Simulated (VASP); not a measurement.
Computed with PBE GGA, VASP's PBE PAW potentials (set 64) (plane waves; VASP).

Input for VASP

**INCAR**
```
# general
SYSTEM =NaTaO3
PREC   =Accurate
ENCUT  =500
LREAL  =.FALSE.   # projection in real space or not
LASPH  =.TRUE.   # aspherical one-centre terms

# electronic loop
EDIFF  =1E-6   # SCF stop (eV)
NELM   =100
ALGO   =Normal
LMAXMIX=6

# smearing
ISMEAR =0
SIGMA  =0.05

# functional
GGA    =PE   # PBE

# ions
IBRION =2   # conjugate gradients
NSW    =60   # most ionic steps
ISIF   =3   # ions, shape and volume
EDIFFG =-0.02   # ionic stop

# output
LWAVE  =.FALSE.
LCHARG =.FALSE.
```

File POSCAR:
```
NaTaO3
1.0
  3.9798492008   0.0000000000   0.0000000000
  0.0000000000   3.9798492008   0.0000000000
  0.0000000000   0.0000000000   3.9798492008
Na Ta O
1 1 3
Cart
  0.0000000000   0.0000000000   0.0000000000
  1.9899246004   1.9899246004   1.9899246004
  1.9899246004   0.0000000000   1.9899246004
  0.0000000000   1.9899246004   1.9899246004
  1.9899246004   1.9899246004   0.0000000000
```

KPOINTS:
```
kpoints
0
Gamma
  5 5 5
0 0 0
```

POTCAR, in this order: Na_pv Ta_pv O (PBE.64 set). Program: vasp_std.

The run wrote:

File OSZICAR:
```
       N       E                     dE             d eps       ncg     rms          rms(c)
DAV:   1     0.368401324203E+03    0.36840E+03   -0.19766E+04   448   0.178E+03
DAV:   2    -0.190875154597E+02   -0.38749E+03   -0.37727E+03   514   0.480E+02
DAV:   3    -0.488963265596E+02   -0.29809E+02   -0.29682E+02   530   0.136E+02
DAV:   4    -0.495032058396E+02   -0.60688E+00   -0.60641E+00   488   0.214E+01
DAV:   5    -0.495199143399E+02   -0.16709E-01   -0.16700E-01   530   0.329E+00    0.360E+01
DAV:   6    -0.414285262261E+02    0.80914E+01   -0.40763E+01   526   0.500E+01    0.139E+01
DAV:   7    -0.412750256749E+02    0.15350E+00   -0.17287E+00   494   0.101E+01    0.882E+00
DAV:   8    -0.412201865403E+02    0.54839E-01   -0.24910E-01   562   0.490E+00    0.100E+00
DAV:   9    -0.412151409669E+02    0.50456E-02   -0.11494E-02   500   0.963E-01    0.258E-01
DAV:  10    -0.412139168640E+02    0.12241E-02   -0.11688E-02   544   0.836E-01    0.574E-02
DAV:  11    -0.412138782768E+02    0.38587E-04   -0.53825E-04   500   0.200E-01    0.270E-02
DAV:  12    -0.412138951084E+02   -0.16832E-04   -0.55723E-05   476   0.703E-02    0.625E-03
DAV:  13    -0.412138948825E+02    0.22597E-06   -0.38554E-06   462   0.165E-02
   1 F= -.41213895E+02 E0= -.41213895E+02  d E =-.412139E+02
```

**OUTCAR**
```
------------------------ aborting loop because EDIFF is reached ----------------------------------------
  FORCE on cell =-STRESS in cart. coord.  units (eV):
  Direction    XX          YY          ZZ          XY          YZ          ZX
  --------------------------------------------------------------------------------------
  Total        0.0002364      0.0002364      0.0002364     -0.0000000      0.0000000     -0.0000000
  in kB        0.0060094      0.0060094      0.0060094     -0.0000000      0.0000000     -0.0000000
  external PRESSURE =       0.0060094 kB  Pullay stress =       0.0000000 kB
  volume of cell :       63.04
      direct lattice vectors                 reciprocal lattice vectors
     3.979849201  0.000000000  0.000000000     0.251265802  0.000000000  0.000000000
     0.000000000  3.979849201  0.000000000     0.000000000  0.251265802  0.000000000
     0.000000000  0.000000000  3.979849201     0.000000000  0.000000000  0.251265802
 POSITION                                       TOTAL-FORCE (eV/Angst)
 -----------------------------------------------------------------------------------
      0.00000      0.00000      0.00000         0.000000      0.000000      0.000000
      1.98992      1.98992      1.98992         0.000000      0.000000      0.000000
      1.98992      0.00000      1.98992         0.000000      0.000000      0.000000
      0.00000      1.98992      1.98992         0.000000      0.000000      0.000000
      1.98992      1.98992      0.00000         0.000000      0.000000      0.000000
 -----------------------------------------------------------------------------------
    total drift:                                0.000000      0.000000     -0.000000
  FREE ENERGIE OF THE ION-ELECTRON SYSTEM (eV)
  ---------------------------------------------------
  free  energy   TOTEN  =       -41.2138948825 eV

  energy  without entropy=      -41.2138948825  energy(sigma->0) =      -41.21389488

 reached required accuracy - stopping structural energy minimisation
```
(Selected blocks of OUTCAR.)

The structure comes from a computed database's NaTaO3 entry (Pm-3m); how it stands against other phases isn't given here. It was relaxed first. The start is the result of an earlier pass.
